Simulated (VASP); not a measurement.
Cd4Se3Te (ordered alloy cell): computed properties

Level of theory: PBEsol GGA, VASP's PBE PAW potentials (set 64) (plane waves; VASP).

* **space group**: R3m (160)
* **cell**: a = b = 4.3707 Å, c = 42.8179 Å, α = β = 90.00°, γ = 120.00°
* **volume per atom**: 29.52 Å^3/atom
* **band gap (over mesh and band path)**: none (metal, semimetal or under 0.01 eV)
* **density**: 5.73 g/cm³

```yaml
crystal:
  lattice:
    - [0.00000, 3.09055, 3.09055]
    - [3.09055, 0.00000, 3.09055]
    - [12.36104, 12.36104, 0.00116]
  atoms:
    - { symbol: Cd, position: [0.01650, 0.01650, 0.98762] }
    - { symbol: Cd, position: [0.98453, 0.98453, 0.26160] }
    - { symbol: Cd, position: [0.99407, 0.99407, 0.50444] }
    - { symbol: Cd, position: [0.00504, 0.00504, 0.74622] }
    - { symbol: Te, position: [0.24640, 0.24640, 0.06520] }
    - { symbol: Se, position: [0.24073, 0.24073, 0.31945] }
    - { symbol: Se, position: [0.25125, 0.25125, 0.56156] }
    - { symbol: Se, position: [0.26148, 0.26148, 0.80389] }
```

Unless said otherwise, spin-orbit coupling is left out, though it shifts the bands of the heavy elements here.

The structure was generated: Cd4Se3Te was put into an ordered model structure (R3m), which need not be its known phase. It was relaxed first. Symmetry was kept, so distortions that lower it aren't found.
